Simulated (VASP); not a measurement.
Wanted: the native input for a VASP 6.6.1 run.

```yaml
Task: single point
Functional: vdW-DF
Potentials_or_basis: VASP PAW PBE potentials, release 64 (Cu, C)
Cutoff: 520 eV
k_mesh: 12 × 12 × 1
Occupations: fermi-dirac, width 0.05 eV
Spin: no spin polarisation
Further_INCAR_settings: ALGO = Normal; EDIFF = 1e-06
```

The structure of Cu5C2 lies in POSCAR:

```
Cu5C2
1.0
    2.5560000000      0.0000000000      0.0000000000
   -1.2780000000      2.2135609321      0.0000000000
    0.0000000000      0.0000000000     24.2480000000
Cu C
5 2
Direct
    0.0000000000      0.0000000000      0.2680633454
    0.3333333333      0.6666666667      0.3541322996
    0.6666666667      0.3333333333      0.4402012537
    0.0000000000      0.0000000000      0.5262702079
    0.3333333333      0.6666666667      0.6123391620
    0.3333333333      0.6666666667      0.7319366546
    0.6666666667      0.3333333333      0.7319366546
```

The cell was built by a generator and needn't be a form met in nature.

These files were run (other wordings do the same):

INCAR

```
SYSTEM = Cu5C2
  PREC = Accurate
  ENCUT = 520
  EDIFF = 1E-6
  ISMEAR = -1
  SIGMA = 0.05
  LREAL = .FALSE.
  LASPH = .TRUE.
  NELM = 60
  ALGO = Normal
  ISIF = 2
  LWAVE = .FALSE.
  LCHARG = .FALSE.
  GGA = RE
  LUSE_VDW = .TRUE.
  AGGAC = 0.0
```

KPOINTS

```
Automatic mesh
0
G
  12 12 1
  0 0 0
```

Potentials or basis: VASP PAW PBE potentials, release 64 (Cu, C).

Run with:

```bash
$ cat potpaw_PBE.64/Cu/POTCAR potpaw_PBE.64/C/POTCAR > POTCAR
$ mpirun -np 1 vasp_std > vasp.out
```

Results of the run:

```yaml
Largest_force: 0.303 eV/Å
Band_gap_on_the_k_mesh: none (metal or under the smearing width)
```

Caveat: the PAW data sets were made with another functional, which shifts forces and pressure a little.

Wall time 5 min on 1 thread of Intel(R) Xeon(R) 6975P-C (Granite Rapids), with other jobs on the host, peak memory 0.66 GiB.
